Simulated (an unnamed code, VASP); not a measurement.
# CrTe (zincblende prototype) in two plane-wave programs

One calculation is typed for both programs; each brings its own data sets. How far apart do they land? The cell is invented: As first built, before any earlier steps moved the atoms or strained the cell (in the runner's words): zincblende prototype, lattice guessed from radii. It may not be a known or stable phase. The cell is taken from a series of runs on this material, whose earlier steps may have relaxed, scaled, displaced or heated it; both programs get it as it stands.

Main program and level: unnamed code; plane waves, with VASP 6.6.1 beside it; PBE, DFT+U.

## (1) Starting point

Symmetry: F-43m, No. 216, cubic system. The conventional cell has a = 6.489 Å, b = 6.489 Å, c = 6.489 Å, α = 90.00°, β = 90.00°, γ = 90.00°. Nearest to Cr lie 4 Te at 2.81 Å. Te has 4 Cr at 2.81 Å nearest. As first built, before any earlier steps moved the atoms or strained the cell (in the runner's words): zincblende prototype, lattice guessed from radii. Farther neighbours and most contacts between anions are not listed.

## (2) the unnamed code: relaxation of cell and atoms, PBE, DFT+U

The unnamed code runs on its default PAW (the set named soft_2) files.

The relaxed volume is the usual yardstick between codes: in a stiff, nearly cubic crystal its relative difference is about their pressure difference at one cell divided by the bulk modulus.

File input.yaml:

```yaml
crystal:
  lattice:
    - [0.0, 3.2447, 3.2447]
    - [3.2447, 0.0, 3.2447]
    - [3.2447, 3.2447, 0.0]
  atoms:
    - { symbol: Cr, position: [0.0, 0.0, 0.0], spin: 3.0 }
    - { symbol: Te, position: [0.25, 0.25, 0.25] }
magnetization:
  spin_polarized: true
kpoints:
  mp_grid: { grid: [6, 6, 6] }
hamiltonian:
  xc: pbe
  hubbard:
    sites: [{ species: Cr, l: d, u_eff: 2.27 }]
    projectors: ortho-atomic
scf:
  occupations: { method: fermi_dirac, width: 0.05 }
output: {}
relax:
  cell: {}
  max_steps: 40
```

Command:

```console
$ dft run input.yaml --threads 4 --pin off --max-ram 8192MiB --backend cpu --events-out ev --progress --plain --runs-dir out
```

Numbers of over 12 decimals in the logs are rounded to 6 here.

The log of the run:

```text
Engine: dft, aarch64-unknown-linux-gnu
Pseudopotentials: kind: paw
Pseudopotential: Cr, paw, valence charge 14, recommended cutoff 420 eV (normal), Cr.paw
Pseudopotential: Te, paw, valence charge 16, recommended cutoff 420 eV (normal), Te.paw
Functional definition: PBE
  parameter kappa = 0.804
  parameter beta = 0.066725
  exchange = pbe_x(kappa = kappa, mu = beta*pi^2/3)
  correlation = pbe_c(beta = beta)
Crystal: 2 atoms, lattice volume = 68.321 Å³
Basis set: ecut = 420 eV, 1363 PW (Γ), exchange–correlation on 64×64×64 points (8 copies of the dense FFT grid, shifted against one another)
Bands: 21, of which v1, the nominal top of the filled ones, is band 15 counted from 1 (14 counted from 0)
Symmetry: 24 space group operations
Space group: F-43m (ITA 216), of the structure as read, at distance tolerance 4.1e-5 Å
Magnetic group: BNS 216.74 (UNI 1576), of the structure as read, at distance tolerance 4.1e-5 Å
k-points: 16 of 216 (time reversal used)
Non-local potential: Cr, projectors of the file, l = 0: 3, l = 1: 2, l = 2: 3, l = 3: 1
Non-local potential: Te, projectors of the file, l = 0: 2, l = 1: 2, l = 2: 2, l = 3: 2
PAW form: soft (Blöchl's): semilocal exchange-correlation on the pseudo side does not see the compensation charge
PAW one-centre angular grid: Cr, 590 points (default); XC on 64 Gauss nodes
PAW one-centre angular grid: Te, 590 points (default); XC on 64 Gauss nodes
Initial density: superposition of atomic densities (chi_scale 0.1, normalization cell)
Starting moments: Σ|m| = 3 μB on 1 of 2 sites
Initial wavefunctions: pseudopotential atomic-orbital guess
Functional: x = pbe(κ = 0.804, μ = 0.219515), c = pbe(β = 0.066725)
SCF iter   1: F=—  HF=-10356.514802 eV  |F-HF|=—  |Δ(HF+E_count)|=         —  Δρ=6.28e-2 (↑1.28e-2 ↓6.28e-2)  dr2=3.75e0  dr2_m=6.68e-1  M=4.000 μB ∫|m|=4.177 μB  β_m=1.00  ethr=3.10e-3  ⟨swp⟩=6.0  Hψ=3248  notcnv=0
preconditioner: auto → Kerker (q_TF=auto, 2.379 Å⁻¹)  [metal: Δε(μ)=0.053 eV  Ē_g=7.494 eV  σ=0.050 eV  W_gap=0.26  n_scr=14 (ndim 8)  ℏωp=15.6 eV  f_vac=0.078  D(μ)=2.18/eV (n_scr^D=14)]
spin=Collinear: Kerker preconditioning applied to the charge; magnetization (m = ρ↑ − ρ↓) channel mixes plain (no charge-response kernel on spin).
SCF iter   2: F=—  HF=-10356.242905 eV  |F-HF|=—  |Δ(HF+E_count)|=   2.72e-1  Δρ=2.23e-2 (↑1.24e-2 ↓2.23e-2)  dr2=4.86e-1  dr2_m=1.37e-1  M=4.000 μB ∫|m|=4.489 μB  β_m=1.00  ethr=3.10e-3  ⟨swp⟩=2.7  Hψ=1424  notcnv=0  defer=31
preconditioner: auto → none  [insulator: Δε(μ)=0.163 eV  Ē_g=7.560 eV  σ=0.050 eV  W_gap=0.67  n_scr=14 (ndim 8)  ℏωp=15.6 eV  f_vac=0.085  D(μ)=1.23/eV (n_scr^D=8)  ε∞_Penn≈5.2]
SCF iter   3: F=—  HF=-10356.288672 eV  |F-HF|=—  |Δ(HF+E_count)|=   4.58e-2  Δρ=1.08e-2 (↑1.08e-2 ↓6.88e-3)  dr2=5.68e-2  dr2_m=2.93e-2  M=4.000 μB ∫|m|=4.660 μB  β_m=1.00  ethr=1.62e-3  ⟨swp⟩=2.0  Hψ=923  notcnv=0  defer=31
SCF iter   4: F=—  HF=-10356.378261 eV  |F-HF|=—  |Δ(HF+E_count)|=   8.96e-2  Δρ=1.76e-3 (↑1.76e-3 ↓1.76e-3)  dr2=6.40e-3  dr2_m=2.26e-4  M=4.000 μB ∫|m|=4.699 μB  β_m=1.00  ethr=1.89e-4  ⟨swp⟩=2.3  Hψ=1270  notcnv=0  defer=31
SCF iter   5: F=—  HF=-10356.457368 eV  |F-HF|=—  |Δ(HF+E_count)|=   7.91e-2  Δρ=2.86e-3 (↑2.86e-3 ↓8.44e-4)  dr2=4.77e-3  dr2_m=2.01e-3  M=4.000 μB ∫|m|=4.747 μB  β_m=1.00  ethr=2.13e-5  ⟨swp⟩=2.0  Hψ=1259  notcnv=0  defer=31
SCF iter   6: F=—  HF=-10356.494210 eV  |F-HF|=—  |Δ(HF+E_count)|=   3.68e-2  Δρ=1.36e-3 (↑1.36e-3 ↓2.41e-4)  dr2=2.03e-3  dr2_m=2.23e-4  M=4.000 μB ∫|m|=4.760 μB  β_m=1.00  ethr=1.59e-5  ⟨swp⟩=1.5  Hψ=923  notcnv=0  defer=31
SCF iter   7: F=—  HF=-10356.515470 eV  |F-HF|=—  |Δ(HF+E_count)|=   2.13e-2  Δρ=6.46e-4 (↑6.46e-4 ↓2.52e-4)  dr2=4.64e-4  dr2_m=3.13e-5  M=4.000 μB ∫|m|=4.758 μB  β_m=0.30  ethr=6.77e-6  ⟨swp⟩=2.0  Hψ=1226  notcnv=0  defer=31
Mixer restart at iter 7: flushing history
spin-set hold released at iteration 7 (site moments contracting): the magnetisation degrees of freedom join the quasi-Newton model from the next iteration; the mixer history was flushed
SCF iter   8: F=—  HF=-10356.527060 eV  |F-HF|=—  |Δ(HF+E_count)|=   1.16e-2  Δρ=9.44e-4 (↑9.44e-4 ↓1.60e-4)  dr2=6.11e-4  dr2_m=1.82e-4  M=4.000 μB ∫|m|=4.773 μB  β_m=0.65  ethr=1.55e-6  ⟨swp⟩=2.0  Hψ=938  notcnv=0  defer=31
SCF iter   9: F=—  HF=-10356.551093 eV  |F-HF|=—  |Δ(HF+E_count)|=   2.40e-2  Δρ=7.17e-3 (↑7.17e-3 ↓1.59e-3)  dr2=6.10e-2  dr2_m=5.09e-3  M=4.000 μB ∫|m|=4.739 μB  β_m=0.44  ethr=1.55e-6  ⟨swp⟩=3.1  Hψ=1576  notcnv=0  defer=31  recentre
[...]
SCF converged after 6 iterations
Magnetization: 4.0000 μB (17.0000 up, 13.0000 down)
Absolute magnetization: 4.7149 μB (∫|ρ↑−ρ↓|, with the PAW one-centre terms)
Spin contamination: 0.2644 ħ² per cell (⟨S²⟩ above its minimum at these occupations)
Per-site moments (μB) at R_I (Å): [(3.842780, 1.130396), (-0.252067, 1.130396)]
Free energy (F): -10356.581286 eV
Harris-Foulkes:  -10356.581286 eV  (|F-HF|=1.46e-11)
Internal energy: -10356.574056 eV  (E = F + TS)
E sigma→0 (E₀):  -10356.577671 eV
Entropy (-TS):   -0.007231 eV (-3.615 meV/atom)
Fermi energy:    6.890163 eV
--- Per-component energies (eV) ---
  E_band       = -590.195994
  E_kinetic    = 521.537848
[...]
Σ components = -10356.581286   (vs F -10356.581286, Δ=0.00e0)
--- Forces (eV/Å), atoms counted from 1 ---
  atom   1  Cr    -0.00000000    -0.00000000    -0.00000000
  atom   2  Te    -0.00000000     0.00000000     0.00000000
  max |Σ_I F_I| component: 2.43e-17 eV/Å
--- Stress (GPa, compression-positive) ---
       -0.003878       0.000000      -0.000000
        0.000000      -0.003878       0.000000
       -0.000000       0.000000      -0.003878
  P = ⅓ Tr σ = -0.0039 GPa (-0.039 kbar)
Occupation matrices written to <dir>
--- The result so far, ahead of a search for a lower minimum behind the relaxation; the run's own can be another ---
--- Relaxed structure (4 steps of the walk, 4 accepted, 1 SCFs on fresh bases) ---
  F+E_penalty+E_count = -10356.58128641 eV   max|allowed force component| = 9.107e-18 eV/Å   (the final SCF, on the basis selected at the relaxed cell)
  cell:  # Å, volume = 63.3662 Å³
    - [0, 3.164287, 3.164287]
    - [3.164287, 0, 3.164287]
    - [3.164287, 3.164287, 0]
  atoms:
    - { symbol: Cr, position: [0, 0, 0] }
    - { symbol: Te, position: [0.25, 0.25, 0.25] }
--- Search for a lower minimum behind the relaxation: the rows below count on from the relaxation's ---
[...]
preconditioner: auto → Kerker (q_TF=auto, 2.409 Å⁻¹)  [metal: Δε(μ)=0.054 eV  Ē_g=7.752 eV  σ=0.050 eV  W_gap=0.26  n_scr=14 (ndim 8)  ℏωp=16.2 eV  f_vac=0.044  D(μ)=1.95/eV (n_scr^D=14)]
spin=Collinear: Kerker preconditioning applied to the charge; magnetization (m = ρ↑ − ρ↓) channel mixes plain (no charge-response kernel on spin).
[...]
preconditioner: auto → none  [insulator: Δε(μ)=0.172 eV  Ē_g=7.879 eV  σ=0.050 eV  W_gap=0.68  n_scr=14 (ndim 8)  ℏωp=16.2 eV  f_vac=0.058  D(μ)=1.11/eV (n_scr^D=8)  ε∞_Penn≈5.2]
[...]
SCF iter   6: F=—  HF=-10356.541998 eV  |F-HF|=—  |Δ(HF+E_count)|=   3.09e-2  Δρ=8.63e-4 (↑8.63e-4 ↓3.02e-4)  dr2=1.00e-3  dr2_m=5.42e-5  M=4.000 μB ∫|m|=4.688 μB  β_m=1.00  ethr=1.75e-5  ⟨swp⟩=1.6  Hψ=790  notcnv=0  defer=34
SCF iter   7: F=—  HF=-10356.561158 eV  |F-HF|=—  |Δ(HF+E_count)|=   1.92e-2  Δρ=3.43e-4 (↑3.43e-4 ↓1.66e-4)  dr2=1.25e-4  dr2_m=7.64e-6  M=4.000 μB ∫|m|=4.690 μB  β_m=0.30  ethr=3.35e-6  ⟨swp⟩=2.0  Hψ=1022  notcnv=0  defer=34
Mixer restart at iter 7: flushing history
spin-set hold released at iteration 7 (site moments contracting): the magnetisation degrees of freedom join the quasi-Newton model from the next iteration; the mixer history was flushed
SCF iter   8: F=—  HF=-10356.571173 eV  |F-HF|=—  |Δ(HF+E_count)|=   1.00e-2  Δρ=6.11e-4 (↑6.11e-4 ↓1.18e-4)  dr2=2.23e-4  dr2_m=7.33e-5  M=4.000 μB ∫|m|=4.698 μB  β_m=0.65  ethr=4.17e-7  ⟨swp⟩=2.0  Hψ=939  notcnv=0  defer=34
SCF iter   9: F=—  HF=-10356.585406 eV  |F-HF|=—  |Δ(HF+E_count)|=   1.42e-2  Δρ=4.27e-3 (↑4.27e-3 ↓1.07e-3)  dr2=2.05e-2  dr2_m=1.56e-3  M=4.000 μB ∫|m|=4.685 μB  β_m=0.44  ethr=4.17e-7  ⟨swp⟩=3.3  Hψ=1555  notcnv=0  defer=34  recentre
SCF iter  10: F=—  HF=-10356.581270 eV  |F-HF|=—  |Δ(HF+E_count)|=   4.14e-3  Δρ=3.54e-4 (↑3.54e-4 ↓2.10e-4)  dr2=1.86e-5  dr2_m=4.55e-5  M=4.000 μB ∫|m|=4.710 μB  β_m=0.69  ethr=4.17e-7  ⟨swp⟩=3.0  Hψ=1498  notcnv=0  defer=34
SCF iter  11: F=—  HF=-10356.581287 eV  |F-HF|=—  |Δ(HF+E_count)|=   1.63e-5  Δρ=1.84e-4 (↑1.84e-4 ↓5.07e-5)  dr2=1.38e-5  dr2_m=7.88e-6  M=4.000 μB ∫|m|=4.711 μB  β_m=0.85  ethr=6.20e-8  ⟨swp⟩=1.4  Hψ=726  notcnv=0  defer=34
iter 12 met the thresholds in force, and the SCF goes on: an eigenvalue changes by 0.77 meV, over its tolerance of 0.50 meV (output.eigenvalues, Limitations)
SCF iter  12: F=-10356.581286 eV  HF=-10356.581286 eV  |F-HF|=4.15e-9  |Δ(HF+E_count)|=   3.73e-7  Δρ=5.14e-6 (↑5.14e-6 ↓3.84e-6)  dr2=1.78e-8  dr2_m=9.48e-9  M=4.000 μB ∫|m|=4.711 μB  β_m=0.86  ethr=3.33e-10  ⟨swp⟩=2.6  Hψ=2053  notcnv=0
SCF iter  13: F=-10356.581286 eV  HF=-10356.581286 eV  |F-HF|=3.80e-9  |Δ(HF+E_count)|=   2.63e-8  Δρ=2.15e-6 (↑1.67e-6 ↓2.15e-6)  dr2=6.38e-9  dr2_m=1.36e-9  M=4.000 μB ∫|m|=4.711 μB  ethr=5.94e-11  ⟨swp⟩=1.1  Hψ=1941  notcnv=0
SCF 1 converged in 13 iterations: F = -10356.581286 eV  dr2 = 6.38e-9
SCF converged after 6 iterations
Magnetization: 4.0000 μB (17.0000 up, 13.0000 down)
Absolute magnetization: 4.7149 μB (∫|ρ↑−ρ↓|, with the PAW one-centre terms)
Spin contamination: 0.2644 ħ² per cell (⟨S²⟩ above its minimum at these occupations)
Per-site moments (μB) at R_I (Å): [(3.842780, 1.130396), (-0.252067, 1.130396)]
Free energy (F): -10356.581286 eV
Harris-Foulkes:  -10356.581286 eV  (|F-HF|=1.46e-11)
Internal energy: -10356.574056 eV  (E = F + TS)
E sigma→0 (E₀):  -10356.577671 eV
Entropy (-TS):   -0.007231 eV (-3.615 meV/atom)
Fermi energy:    6.890163 eV
--- Per-component energies (eV) ---
  E_band       = -590.195994
  E_kinetic    = 521.537848
  E_local      = -3551.553052  (includes V_loc(G=0)·N_el)
  E_nonlocal   = -223.010322
  E_hartree    = 1787.269431
  E_xc         = -260.827058
  E_vxc        = -278.008771  (∫ρ·V_xc dr)
  E_hubbard    = 0.723884  (on-site DFT+U / exact-exchange correction)
  E_vhub       = -4.052366  (the Hubbard potential's part of the band-sum identity)
  E_paw        = -5864.330378  (= ΣΔE_a)
  E_vpaw       = -629.648338  (= ΣTr[D̂ρ^β])
  E_aug_tail   = 0.000185  (compensation charges beyond the density's cutoff)
  E_ewald      = -2766.384593
  E_smearing   = -0.007231  (= −TS)
  E_closure    = 0.000000  (closes the sum)
  Σ components = -10356.581286   (vs F -10356.581286, Δ=0.00e0)
--- Forces (eV/Å), atoms counted from 1 ---
  atom   1  Cr    -0.00000000    -0.00000000    -0.00000000
  atom   2  Te    -0.00000000     0.00000000     0.00000000
  max |Σ_I F_I| component: 2.43e-17 eV/Å
--- Stress (GPa, compression-positive) ---
       -0.003878       0.000000      -0.000000
        0.000000      -0.003878       0.000000
       -0.000000       0.000000      -0.003878
  P = ⅓ Tr σ = -0.0039 GPa (-0.039 kbar)
--- Relaxed structure (4 steps of the walk, 4 accepted, 1 SCFs on fresh bases) ---
  F+E_penalty+E_count = -10356.58128641 eV   max|allowed force component| = 9.107e-18 eV/Å   (the final SCF, on the basis selected at the relaxed cell)
  cell:  # Å, volume = 63.3662 Å³
    - [0, 3.164287, 3.164287]
    - [3.164287, 0, 3.164287]
    - [3.164287, 3.164287, 0]
  atoms:
    - { symbol: Cr, position: [0, 0, 0] }
    - { symbol: Te, position: [0.25, 0.25, 0.25] }
```

The job ended after 7.3 s (4 threads of Arm Neoverse V2, shared host; peak memory 0.42 GiB).

Reading the cycles: dr2 is the Hartree energy of the density residual (eV), the measure of convergence; HF is the Harris–Foulkes estimate of the energy, which meets the free energy F at convergence.

(Part 1 of 2 ends here.)

[Lines on the potential files, build, host, timing and source positions are cut from VASP's logs without a mark.]

[Logs are printed without paths, hosts, clocks, repeated set-up lines and the standing remarks that a program may print on its own settings, such as how far it seeks lower states.]

[Hosts, paths, dates, database ids (printed as entryN), source tags and the programs' standing remarks are cut or masked in the printed files.]

[VASP runs that did not converge can be left out without a line of their own.]
